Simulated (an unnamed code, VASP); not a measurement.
# SnPt in two plane-wave programs, part 2 of 2

One calculation is typed for both programs; each brings its own data sets. How far apart do they land? The cell is generated by rule, not measured, and may not be a known phase. The cell is taken from a series of runs on this material, whose earlier steps may have relaxed, scaled, displaced or heated it; both programs get it as it stands.

VASP 6.6.1 and the unnamed code.

So far: The structure; VASP: relaxation of cell and atoms, LDA, pair 1; the unnamed code: relaxation of cell and atoms, LDA, pair 1; Comparison.

The structure was built from a prototype and need not be the compound's stable phase.

## (5) the unnamed code: relaxation of cell and atoms, LDA, pair 2

Level of this step: the unnamed code beside VASP: Kohn-Sham DFT, plane waves, LDA (unnamed code).

The relaxed volume is the usual yardstick between codes: in a stiff, nearly cubic crystal its relative difference is about their pressure difference at one cell divided by the bulk modulus.

The cell is taken from a series of runs on this material, whose earlier steps may have relaxed, scaled, displaced or heated it; both programs get it as it stands.

input.yaml reads:

```yaml
crystal:
  lattice:
    - [4.556029846, 3.033e-06, 0.0]
    - [-2.2780175496, 3.9456360706, 0.0]
    - [0.0, 0.0, 5.2460015341]
  atoms:
    - { symbol: Pt, position: [0.3333333333, 0.6666666667, -0.0624966187] }
    - { symbol: Pt, position: [0.6666666667, 0.3333333333, 0.4375033813] }
    - { symbol: Sn, position: [0.3333333333, 0.6666666667, 0.4374966187] }
    - { symbol: Sn, position: [0.6666666667, 0.3333333333, 0.9374966187] }
kpoints:
  mp_grid: { grid: [10, 10, 8] }
hamiltonian:
  xc: lda
scf:
  occupations: { method: methfessel_paxton, width: 0.15 }
output:
  forces: true
  stress: true
  eigenvalues: true
relax:
  adjacent_minimum: "off"
  f_tol: 0.001
  max_steps: 60
  cell: { stress_tol: 0.01 }
```

Run with:

```bash
dft run input.yaml --threads 4 --pin off --max-ram 7168MiB --backend cpu --events-out ev --progress --plain --runs-dir out
```

Numbers of over 12 decimals in the logs are rounded to 6 here.

What it wrote:

```text
[...]
--- Relaxed structure (4 steps of the walk, 4 accepted, 1 SCFs on fresh bases) ---
[...]
cell:  # Å, volume = 94.3486 Å³
    - [4.552702, 3.0307526339460302e-6, 0]
    - [-2.276353, 3.942754, 0]
    - [0, 0, 5.256137]
  atoms:
    - { symbol: Pt, position: [0.333333, 0.666667, -0.062500] }
    - { symbol: Pt, position: [0.666667, 0.333333, 0.437500] }
    - { symbol: Sn, position: [0.333333, 0.666667, 0.437500] }
    - { symbol: Sn, position: [0.666667, 0.333333, 0.9375] }
[key lines of the parts left out:]
SCF converged after 4 iterations
Free energy (F): -36249.828172 eV
Fermi energy:    12.518347 eV
P = ⅓ Tr σ = -0.0005 GPa (-0.005 kbar)
```

The job ended after 40 s (4 threads of Arm Neoverse N1, shared host).

## (6) VASP: relaxation of cell and atoms, LDA, pair 2

The same cell, functional (in two slightly different forms), mesh and smearing now go to VASP, with its own data sets.

INCAR reads:

```
SYSTEM = SnPt
PREC = Accurate
ENCUT = 500
EDIFF = 1E-07
NELM = 120
ISMEAR = 1
SIGMA = 0.15
LREAL = .FALSE.
ALGO = Normal
GGA = PW92
NBANDS = 30
LASPH = .TRUE.
LORBIT = 11
LWAVE = .FALSE.
LCHARG = .FALSE.
ISIF = 3
IBRION = 2
NSW = 80
EDIFFG = -0.005
GGA_COMPAT = .FALSE.
NELMIN = 4
KPAR = 2
```

POSCAR reads:

```
SnPt
1.0
    4.5560300000      0.0000030000      0.0000000000
   -2.2780180000      3.9456360000      0.0000000000
    0.0000000000      0.0000000000      5.2460020000
Pt Sn
2 2
Direct
    0.3333333332      0.6666666668      0.9375000238
    0.6666666666      0.3333333334      0.4375000238
    0.3333333332      0.6666666668      0.4375000238
    0.6666666666      0.3333333334      0.9375000238
```

KPOINTS reads:

```
Automatic mesh
0
Gamma
10 10 8
0 0 0
```

The projector-augmented-wave data sets are Pt and Sn_d (LDA family, release 64).

Run with:

```bash
mpirun -np 2 vasp_std
```

What it wrote:

```text
[banner, memory and clock lines left out]
running    2 mpi-ranks, on    1 nodes
[...]
[... a notice as in an earlier step ...]

 LDA part: xc-table for (Slater(with rela. corr.)+PW92), standard interpolation
 POSCAR, INCAR and KPOINTS ok, starting setup
[...]
entering main loop
       N       E                     dE             d eps       ncg     rms          rms(c)
DAV:   1     0.487757291407E+03    0.48776E+03   -0.22854E+04  4396   0.222E+03
DAV:   2     0.387846870181E+02   -0.44897E+03   -0.43004E+03  4344   0.599E+02
DAV:   3    -0.227104415043E+02   -0.61495E+02   -0.58592E+02  4854   0.176E+02
DAV:   4    -0.252268089546E+02   -0.25164E+01   -0.25056E+01  4764   0.397E+01
[...]
DAV:  11    -0.247602924059E+02   -0.27196E-05   -0.21416E-05  5232   0.323E-02    0.995E-03
DAV:  12    -0.247602924042E+02    0.17071E-08   -0.39440E-06  5434   0.221E-02    0.295E-03
DAV:  13    -0.247602924594E+02   -0.55235E-07   -0.27816E-07  4084   0.377E-03
   1 F= -.24760292E+02 E0= -.24759283E+02  d E =-.247603E+02
[... from here on, the cycles between the ionic steps are left out ...]
   2 F= -.24760206E+02 E0= -.24759257E+02  d E =0.860607E-04
   3 F= -.24760784E+02 E0= -.24759797E+02  d E =-.491982E-03
   4 F= -.24760851E+02 E0= -.24759831E+02  d E =-.669730E-04
 trial-energy change:   -0.000067  1 .order   -0.000066   -0.000118   -0.000014
 step:   1.0132(harm=  1.0200)  dis= 0.00000  next Energy=   -24.760852 (dE=-0.679E-04)
 reached required accuracy - stopping structural energy minimisation
```

Parts of OUTCAR (step 6):

```text
  Total       -0.0112572     -0.0112572      0.0003842      0.0000000      0.0000000      0.0000000
  in kB       -0.1906481     -0.1906481      0.0065065      0.0000000      0.0000000      0.0000000
  external PRESSURE =      -0.1249299 kB  Pullay stress =       0.0000000 kB

 POSITION                                       TOTAL-FORCE (eV/Angst)
 -----------------------------------------------------------------------------------
     -0.00000      2.63079      4.93238        -0.000000      0.000000     -0.000000
      2.27833      1.31539      2.30178         0.000000     -0.000000      0.000000
     -0.00000      2.63079      2.30178         0.000000     -0.000000     -0.000000
      2.27833      1.31539      4.93238        -0.000000      0.000000      0.000000
 -----------------------------------------------------------------------------------
    total drift:                                0.000001     -0.000000      0.000000

  FREE ENERGIE OF THE ION-ELECTRON SYSTEM (eV)
  ---------------------------------------------------
  free  energy   TOTEN  =       -24.7608514140 eV

  energy  without entropy=      -24.7577891654  energy(sigma->0) =      -24.75983066

[... 1 part as in an earlier step ...]

[... 3 further parts left out ...]
[key lines of the parts left out:]
E-fermi :   7.1511
```

## (7) Comparison

What differs besides the data sets and the points named for the pairs above, as far as they apply: the data sets hold 64 valence electrons in the unnamed code (on its default PAW (the set named soft_2) files) and 48 in VASP. Total energies have different zeros and are not compared.

The two programs side by side:

```csv
quantity,unnamed code,VASP,difference
volume (Å³),94.35,94.60,-0.27 %
"edge a after relaxation, in the typed setting (Å)",4.553,4.557,-0.09 %
"edge c after relaxation, in the typed setting (Å)",5.256,5.261,-0.10 %
```

## (8) Results

| Property | Result |
| --- | --- |
| difference in volume (relaxation of cell and atoms, LDA, pair 1) | -0.23 % |
| difference in volume (relaxation of cell and atoms, LDA, pair 2) | -0.27 % |

What this shows: The difference in volume is -0.27 % (relaxation of cell and atoms, LDA, pair 2), within the 1.2 % picked in this series as the mark of a large difference, as far as the stopping tolerances let one tell. The data sets hold unlike numbers of valence electrons (64 in the unnamed code and 48 in VASP), so part of the differences may come from the potentials. How closely two codes agree says nothing of how well the functional describes the real material.

[Lines on the potential files, build, host, timing and source positions are cut from VASP's logs without a mark.]

[Logs are printed without paths, hosts, clocks, repeated set-up lines and the standing remarks that a program may print on its own settings, such as how far it seeks lower states.]

[Hosts, paths, dates, database ids (printed as entryN), source tags and the programs' standing remarks are cut or masked in the printed files.]

[VASP runs that did not converge can be left out without a line of their own.]
